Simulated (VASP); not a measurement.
Level of theory: PBEsol GGA, VASP's PBE PAW potentials (set 64) (plane waves; VASP).

VASP ran on this input.

**POSCAR**
```
SnO
1
    3.6500195519     0.0000000000     0.0000000000
    0.0000000000     3.6500195519     0.0000000000
    0.0000000000     0.0000000000     4.5389585696
Sn O
2 2
Direct
  0.5000000000   0.0000000000   0.7563732526
  0.0000000000   0.5000000000   0.2436267474
  0.5000000000   0.5000000000   0.0000000000
  0.0000000000   0.0000000000   0.0000000000
```

### INCAR
```
# general
SYSTEM  = SnO
PREC    = Accurate
ENCUT   = 620
LREAL   = .FALSE.
LASPH   = .TRUE.

# electronic loop
EDIFF   = 1E-6
NELM    = 100
ALGO    = Normal
LMAXMIX = 4

# smearing
ISMEAR  = 0
SIGMA   = 0.05

# functional
GGA     = PS

# ions
IBRION  = 2
NSW     = 40
ISIF    = 4
EDIFFG  = -0.005

# output
LWAVE   = .FALSE.
LCHARG  = .FALSE.
```

### KPOINTS
```
Automatic mesh
0
Gamma
7 7 5
0 0 0
```

POTCAR, in this order: Sn_d O (PBE.64 set). Program: vasp_std.

What VASP printed:

OUTCAR:
```
 ion  position               nearest neighbor table
   1  0.500  0.000  0.756-   3 2.13   4 2.13   3 2.13   4 2.13   2 3.40   2 3.40   2 3.40   2 3.40
                             2 3.48   2 3.48   2 3.48   2 3.48
   2  0.000  0.500  0.244-   3 2.13   4 2.13   4 2.13   3 2.13   1 3.40   1 3.40   1 3.40   1 3.40
                             1 3.48   1 3.48   1 3.48   1 3.48
   3  0.500  0.500  0.000-   1 2.13   2 2.13   1 2.13   2 2.13
   4  0.000  0.000  0.000-   1 2.13   2 2.13   2 2.13   1 2.13
  LATTYP: Found a simple tetragonal cell.
 ALAT       =     3.6500195519
 C/A-ratio  =     1.2435436318
 Subroutine PRICEL returns:
 Original cell was already a primitive cell.
 Subroutine GETGRP returns: Found 16 space group operations
The static configuration has the point symmetry D_2d.
 The point group associated with its full space group is D_4h.
The dynamic configuration has the point symmetry D_2d.
 Subroutine INISYM returns: Found 16 space group operations
 Subroutine IBZKPT returns following result:
 Found     30 irreducible k-points:

 Following reciprocal coordinates:
            Coordinates               Weight
  0.000000  0.000000  0.000000      1.000000
  0.142857  0.000000  0.000000      4.000000
  0.285714  0.000000  0.000000      4.000000
...
```

**OSZICAR**
```
       N       E                     dE             d eps       ncg     rms          rms(c)
DAV:   1     0.430318948196E+03    0.43032E+03   -0.23058E+04  1464   0.297E+03
DAV:   2     0.327273325251E+02   -0.39759E+03   -0.39009E+03  1552   0.636E+02
DAV:   3    -0.247137821551E+02   -0.57441E+02   -0.56769E+02  1776   0.203E+02
DAV:   4    -0.268773987792E+02   -0.21636E+01   -0.21618E+01  1616   0.434E+01
DAV:   5    -0.269304388158E+02   -0.53040E-01   -0.53030E-01  1880   0.700E+00    0.111E+01
DAV:   6    -0.238373072588E+02    0.30931E+01   -0.17672E+01  2456   0.480E+01    0.442E+00
DAV:   7    -0.238691106218E+02   -0.31803E-01   -0.15748E+00  1480   0.866E+00    0.255E+00
DAV:   8    -0.238586159091E+02    0.10495E-01   -0.45825E-01  2272   0.596E+00    0.966E-01
DAV:   9    -0.238375071839E+02    0.21109E-01   -0.15407E-01  2336   0.481E+00    0.205E-01
DAV:  10    -0.238384101970E+02   -0.90301E-03   -0.11479E-02  2120   0.113E+00    0.940E-02
DAV:  11    -0.238382824616E+02    0.12774E-03   -0.16886E-03  2320   0.504E-01    0.258E-02
DAV:  12    -0.238383172593E+02   -0.34798E-04   -0.29710E-04  1688   0.111E-01    0.336E-02
DAV:  13    -0.238382991245E+02    0.18135E-04   -0.83265E-05  2160   0.115E-01    0.383E-03
DAV:  14    -0.238382999333E+02   -0.80883E-06   -0.79840E-06  1536   0.195E-02
   1 F= -.23838300E+02 E0= -.23837911E+02  d E =-.238383E+02
       N       E                     dE             d eps       ncg     rms          rms(c)
DAV:   1    -0.237291977594E+02    0.10910E+00   -0.11165E+02  1928   0.840E+01    0.211E+00
DAV:   2    -0.240341091399E+02   -0.30491E+00   -0.34434E+00  1680   0.148E+01    0.863E-01
DAV:   3    -0.240408637097E+02   -0.67546E-02   -0.16754E-01  2240   0.345E+00    0.655E-01
DAV:   4    -0.240390122645E+02    0.18514E-02   -0.44024E-03  2208   0.812E-01    0.233E-01
DAV:   5    -0.240387153542E+02    0.29691E-03   -0.13450E-03  2176   0.433E-01    0.297E-02
DAV:   6    -0.240387183635E+02   -0.30093E-05   -0.16611E-04  1744   0.171E-01    0.168E-02
DAV:   7    -0.240387180770E+02    0.28649E-06   -0.29233E-05  1840   0.108E-01    0.523E-03
DAV:   8    -0.240387189079E+02   -0.83096E-06   -0.72333E-06  1960   0.423E-02
   2 F= -.24038719E+02 E0= -.24037788E+02  d E =-.200419E+00
       N       E                     dE             d eps       ncg     rms          rms(c)
DAV:   1    -0.240384985686E+02    0.21951E-03   -0.34861E-01  1768   0.375E+00    0.126E-01
DAV:   2    -0.240393960613E+02   -0.89749E-03   -0.99175E-03  2048   0.950E-01    0.501E-02
DAV:   3    -0.240393643558E+02    0.31706E-04   -0.11761E-04  1920   0.142E-01    0.313E-02
DAV:   4    -0.240393516445E+02    0.12711E-04   -0.30358E-05  2064   0.111E-01    0.791E-03
DAV:   5    -0.240393519411E+02   -0.29656E-06   -0.97408E-06  1568   0.306E-02
   3 F= -.24039352E+02 E0= -.24038417E+02  d E =-.201052E+00
       N       E                     dE             d eps       ncg     rms          rms(c)
DAV:   1    -0.240995045425E+02   -0.60153E-01   -0.24029E+00  1592   0.133E+01    0.138E+00
DAV:   2    -0.240735172015E+02    0.25987E-01   -0.86495E-02  1824   0.435E+00    0.853E-01
DAV:   3    -0.240557649293E+02    0.17752E-01   -0.18404E-02  2136   0.255E+00    0.888E-02
DAV:   4    -0.240560931746E+02   -0.32825E-03   -0.44748E-03  1608   0.578E-01    0.510E-02
DAV:   5    -0.240560855411E+02    0.76335E-05   -0.22436E-04  1960   0.128E-01    0.154E-02
DAV:   6    -0.240560781500E+02    0.73911E-05   -0.30216E-05  1992   0.736E-02    0.523E-03
DAV:   7    -0.240560781465E+02    0.35452E-08   -0.29674E-06  1328   0.173E-02
   4 F= -.24056078E+02 E0= -.24055549E+02  d E =-.167262E-01
       N       E                     dE             d eps       ncg     rms          rms(c)
DAV:   1    -0.241650038476E+02   -0.10893E+00   -0.56232E+00  1576   0.203E+01    0.210E+00
DAV:   2    -0.241049003378E+02    0.60104E-01   -0.21527E-01  1840   0.665E+00    0.130E+00
DAV:   3    -0.240641579651E+02    0.40742E-01   -0.42254E-02  2056   0.323E+00    0.165E-01
DAV:   4    -0.240643988318E+02   -0.24087E-03   -0.75786E-03  1792   0.800E-01    0.782E-02
DAV:   5    -0.240643764754E+02    0.22356E-04   -0.68825E-04  1904   0.227E-01    0.220E-02
DAV:   6    -0.240643567570E+02    0.19718E-04   -0.76005E-05  1920   0.916E-02    0.842E-03
DAV:   7    -0.240643569626E+02   -0.20566E-06   -0.96568E-06  1792   0.348E-02
   5 F= -.24064357E+02 E0= -.24063912E+02  d E =-.250050E-01
       N       E                     dE             d eps       ncg     rms          rms(c)
DAV:   1    -0.240666571178E+02   -0.23004E-02   -0.11378E-01  1608   0.287E+00    0.299E-01
DAV:   2    -0.240654052738E+02    0.12518E-02   -0.42273E-03  2024   0.104E+00    0.184E-01
DAV:   3    -0.240645743250E+02    0.83095E-03   -0.84232E-04  2128   0.529E-01    0.228E-02
DAV:   4    -0.240645819859E+02   -0.76609E-05   -0.17998E-04  1648   0.111E-01    0.103E-02
DAV:   5    -0.240645810149E+02    0.97100E-06   -0.13271E-05  2000   0.330E-02    0.288E-03
DAV:   6    -0.240645808808E+02    0.13417E-06   -0.12417E-06   960   0.122E-02
   6 F= -.24064581E+02 E0= -.24064168E+02  d E =-.252289E-01
       N       E                     dE             d eps       ncg     rms          rms(c)
DAV:   1    -0.240644780226E+02    0.10299E-03   -0.10665E-01  1744   0.211E+00    0.791E-02
DAV:   2    -0.240647374785E+02   -0.25946E-03   -0.31339E-03  2056   0.566E-01    0.358E-02
DAV:   3    -0.240647165533E+02    0.20925E-04   -0.48080E-05  2088   0.861E-02    0.197E-02
DAV:   4    -0.240647097393E+02    0.68140E-05   -0.10501E-05  2096   0.598E-02    0.424E-03
DAV:   5    -0.240647100274E+02   -0.28809E-06   -0.35339E-06  1264   0.200E-02
   7 F= -.24064710E+02 E0= -.24064300E+02  d E =-.129147E-03
       N       E                     dE             d eps       ncg     rms          rms(c)
DAV:   1    -0.240647088745E+02    0.86480E-06   -0.40526E-03  1752   0.413E-01    0.160E-02
DAV:   2    -0.240647190521E+02   -0.10178E-04   -0.12233E-04  2048   0.112E-01    0.698E-03
DAV:   3    -0.240647184276E+02    0.62458E-06   -0.14213E-06  1064   0.170E-02
   8 F= -.24064718E+02 E0= -.24064308E+02  d E =-.137547E-03
```

OUTCAR:
```
------------------------ aborting loop because EDIFF is reached ----------------------------------------
  FORCE on cell =-STRESS in cart. coord.  units (eV):
  Direction    XX          YY          ZZ          XY          YZ          ZX
  --------------------------------------------------------------------------------------
  Total        2.6826724      2.6826724      2.6943734      0.0000000     -0.0000000      0.0000000
  in kB       71.0774155     71.0774155     71.3874320      0.0000000     -0.0000000      0.0000000
  external PRESSURE =      71.1807544 kB  Pullay stress =       0.0000000 kB
  volume of cell :       60.47
      direct lattice vectors                 reciprocal lattice vectors
     3.725641988  0.000000000  0.000000000     0.268410117  0.000000000  0.000000000
     0.000000000  3.725641988  0.000000000     0.000000000  0.268410117  0.000000000
     0.000000000  0.000000000  4.356566638     0.000000000 -0.000000000  0.229538552
 POSITION                                       TOTAL-FORCE (eV/Angst)
 -----------------------------------------------------------------------------------
      1.86282      0.00000      3.19839         0.000000     -0.000000     -0.002122
      0.00000      1.86282      1.15818        -0.000000      0.000000      0.002122
      1.86282      1.86282      0.00000        -0.000000      0.000000      0.000000
      0.00000      0.00000      0.00000         0.000000     -0.000000      0.000000
 -----------------------------------------------------------------------------------
    total drift:                                0.000000      0.000000      0.000000
  FREE ENERGIE OF THE ION-ELECTRON SYSTEM (eV)
  ---------------------------------------------------
  free  energy   TOTEN  =       -24.0647184276 eV

  energy  without entropy=      -24.0638977232  energy(sigma->0) =      -24.06430808

 reached required accuracy - stopping structural energy minimisation
```
(Selected blocks of OUTCAR.)

### CONTCAR
```
SnO
   1.00000000000000
     3.7256419878064526    0.0000000000000000    0.0000000000000000
     0.0000000000000000    3.7256419878064526    0.0000000000000000
     0.0000000000000000    0.0000000000000000    4.3565666384966919
  Sn              O
     2     2
Direct
     0.5000000000000000    0.0000000000000000    0.7341539609204428
     0.0000000000000000    0.5000000000000000    0.2658460390795572
     0.5000000000000000    0.5000000000000000    0.0000000000000000
     0.0000000000000000    0.0000000000000000    0.0000000000000000
```

### OUTCAR
```
 val. band max:        8.8821768993   @ k =   0.0000   0.0000   0.2000

 cond. band min:       8.9077150112   @ k =   0.1429   0.0000   0.0000


 Fermi energy:         8.9017507856

 k-point     1 :       0.0000    0.0000    0.0000
  band No.  band energies     occupation
      1     -13.3222      2.00000
      2     -12.8137      2.00000
      3     -12.8137      2.00000
      4     -12.7610      2.00000
      5     -12.7531      2.00000
      6     -12.7424      2.00000
      7     -12.6423      2.00000
      8     -12.6261      2.00000
      9     -12.6122      2.00000
     10     -12.6122      2.00000
     11     -11.8779      2.00000
     12      -8.7595      2.00000
     13       1.1056      2.00000
     14       1.1984      2.00000
     15       2.0836      2.00000
     16       2.0836      2.00000
     17       5.1250      2.00000
     18       5.5176      2.00000
     19       5.5176      2.00000
     20       8.9537      0.14166
     21      11.6912      0.00000
     22      13.0060      0.00000
     23      13.0060      0.00000
     24      14.7190      0.00000

 k-point     2 :       0.1429    0.0000    0.0000
  band No.  band energies     occupation
      1     -13.3073      2.00000
      2     -12.8112      2.00000
      3     -12.8032      2.00000
      4     -12.7758      2.00000
      5     -12.7409      2.00000
      6     -12.7397      2.00000
      7     -12.7349      2.00000
      8     -12.6363      2.00000
      9     -12.6215      2.00000
     10     -12.6215      2.00000
     11     -11.6436      2.00000
     12      -8.8783      2.00000
     13       0.9217      2.00000
     14       1.2956      2.00000
     15       2.2330      2.00000
     16       2.2755      2.00000
     17       4.8299      2.00000
     18       5.2908      2.00000
     19       5.3177      2.00000
     20       8.9077      0.86604
     21      11.8609      0.00000
     22      12.2531      0.00000
     23      13.1537      0.00000
     24      15.1041      0.00000
...
```

Without a dispersion term in the relaxation, distances and binding between the weakly bound layers, chains or molecules are unreliable, and so is what depends on them. Unless said otherwise, spin-orbit coupling is left out, though it shifts the bands of the heavy elements here.

The compound is SnO in the litharge structure. This cell is one point of a volume scan, at 0.88 of the reference volume. Symmetry was kept, so distortions that lower it aren't found.
